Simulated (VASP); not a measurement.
TiAs:

```
Ti As
1.0
     2.02574   -3.78000    0.00000
     2.02574    3.78000    0.00000
     0.00000    0.00000    4.05147
Ti As
1 1
Direct
  0.00000 0.00000 0.00000
  0.50000 0.50000 0.50000
```

The cell was built by a generator and needn't be a form met in nature.

```yaml
Program: VASP 6.6.1
Task: relaxation of cell and atoms
Functional: PBE
Dispersion: D3(BJ)
Potentials_or_basis: VASP PAW PBE potentials, release 64 (Ti_sv, As)
Cutoff: 600 eV
k_mesh: 6 × 6 × 4
Occupations: gaussian, width 0.1 eV
Spin: no spin polarisation
```

At the start: pressure -17.0 GPa; volume 31.02 Å³/atom.

Task: How do energy, volume and symmetry change on relaxing?

Result: Over 18 steps the energy falls by 1360.9 meV/atom and the volume is 15.74 Å³/atom (-49.3 %); space group Cmmm (No. 65, to 0.05 Å).

Step by step:
```
step  energy change (eV)  largest force (eV/Å)  pressure (GPa)  volume (Å³)
   1              0.0000                0.0000          -17.02        62.05
   2             -1.0274                0.0000           21.86        36.68
   3             -1.5659                0.0000           -2.89        43.69
   4             -1.5668                0.0000           -2.13        43.36
   5             -1.7755                0.0000           -2.39        40.60
   6             -2.5417                0.0000            2.34        32.16
   7             13.2090                0.0000          487.34        14.77
   8             -2.5661                0.0000            3.18        31.67
   9             -0.7738                0.0000           65.65        23.28
  10             -2.6086                0.0000            5.24        30.85
  11             -2.6384                0.0000           -1.02        31.29
  12             -2.6732                0.0000            0.93        31.13
  13             -2.7044                0.0000           -0.17        31.45
  14             -2.7193                0.0000           -1.34        31.85
  15             -2.7195                0.0000           -1.43        31.88
  16             -2.7208                0.0000            1.06        31.29
  17             -2.7215                0.0000            0.13        31.50
  18             -2.7219                0.0000            0.11        31.48
```

Final structure:
```
Ti As
1.0
     1.80630   -2.43414    0.00000
     1.80630    2.43414    0.00000
     0.00000    0.00000    3.57935
Ti As
1 1
Direct
  0.00000 0.00000 0.00000
  0.50000 0.50000 0.50000
```

Caveat: the k mesh is coarse (spacing up to 0.39 Å⁻¹), so the values aren't converged; the volume moved by over 15 % at a fixed basis, so the end points are rough; pairwise dispersion overbinds metals, which lowers pressure and volume.

Timing: the PBE+D3(BJ) cell relaxation behind this (2 atoms in its input) took 5 min of wall time on one MPI rank of AMD EPYC 9R14 (Zen 4). The command was `mpirun -np 1 vasp_std > vasp.out`. The host was shared with other jobs.
